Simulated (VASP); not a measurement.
# BH₂SeF: screened Coulomb integrals of an active space by constrained RPA

BH₂SeF, molecule in box, 5 atoms in the cell.

| Functional | Screened Coulomb integral, mean over all pairs of target states (eV) | Bare Coulomb integral, mean over all pairs (eV) | Screened exchange between different states, mean (eV) | Bare exchange between different states, mean (eV) |
|---|---|---|---|---|
| LDA | 7.04 | 9.09 | 0.67 | 1.21 |
| PBE | 7.01 | 9.04 | 0.65 | 1.17 |
| r2SCAN | 7.21 | 9.10 | 0.65 | 1.12 |
| HSE06 | 6.93 | 8.63 | 0.54 | 0.94 |

Limits: the cutoff lies under the usual one of these potentials, so the numbers hold a basis-set error; the molecule sits in a small periodic box, whose images bear on all the integrals, and no larger one was tried; row 4: another level lies only 0.04 eV from the targets, so small changes of the settings can swap it in.

## Input of the first row

INCAR.step1:
```
ALGO = Normal
EDIFF = 1E-7
ENCUT = 420
GGA = CA
ISMEAR = -1
LASPH = T
LCHARG = F
LWAVE = T
NELM = 150
PREC = Accurate
SIGMA = 0.02
```

INCAR.step2, as INCAR.step1 but for:
```
- ALGO = Normal
- NELM = 150
+ ALGO = Exact
+ LOPTICS = T
+ NBANDS = 129
+ NELM = 1
```

INCAR.step3:
```
ALGO = CRPA
ENCUT = 420
ENCUTGW = 90
GGA = CA
ISMEAR = -1
LASPH = T
LCHARG = F
LOCALIZED_BASIS = BLOCH
LWAVE = F
NBANDS = 132
NCRPA_BANDS = 9 10
NTARGET_STATES = 9 10
PREC = Accurate
PRECFOCK = Fast
SIGMA = 0.02
```

KPOINTS:
```
k-points
0
Gamma
  1 1 1
```

POSCAR:
```
BH2SeF
1.0
    7.2100000000      0.0000000000      0.0000000000
    0.0000000000      8.3100000000      0.0000000000
    0.0000000000      0.0000000000      6.5800000000
F B Se H
1 1 1 2
Direct
    0.4606726800      0.3007099900      0.6201975700
    0.4618377300      0.4324789500      0.5081459000
    0.6531969500      0.5903850800      0.5596960500
    0.3468030500      0.4508784500      0.3798024300
    0.5860402200      0.6992900100      0.4004863300
```

Commands (each step's output is kept before the next begins):
```
cat potpaw_LDA.64/F_GW/POTCAR potpaw_LDA.64/B_GW/POTCAR potpaw_LDA.64/Se_GW/POTCAR potpaw_LDA.64/H_GW/POTCAR > POTCAR
cp INCAR.step1 INCAR
mpirun -np 4 vasp_std > vasp.out
cp INCAR.step2 INCAR
mpirun -np 4 vasp_std > vasp.out
cp INCAR.step3 INCAR
mpirun -np 4 vasp_std > vasp.out
```

Changes of the last row against the first:
```
(all steps)
- GGA = CA
+ GGA = PE
+ LHFCALC = True
+ HFSCREEN = 0.2
- cat potpaw_LDA.64/F_GW/POTCAR potpaw_LDA.64/B_GW/POTCAR potpaw_LDA.64/Se_GW/POTCAR potpaw_LDA.64/H_GW/POTCAR > POTCAR
+ cat potpaw_PBE.64/F_GW/POTCAR potpaw_PBE.64/B_GW/POTCAR potpaw_PBE.64/Se_GW/POTCAR potpaw_PBE.64/H_GW/POTCAR > POTCAR
```

VASP 6.6.1 took 410 s on 4 cores (Intel Xeon Platinum 8488C (Sapphire Rapids)), a shared host.
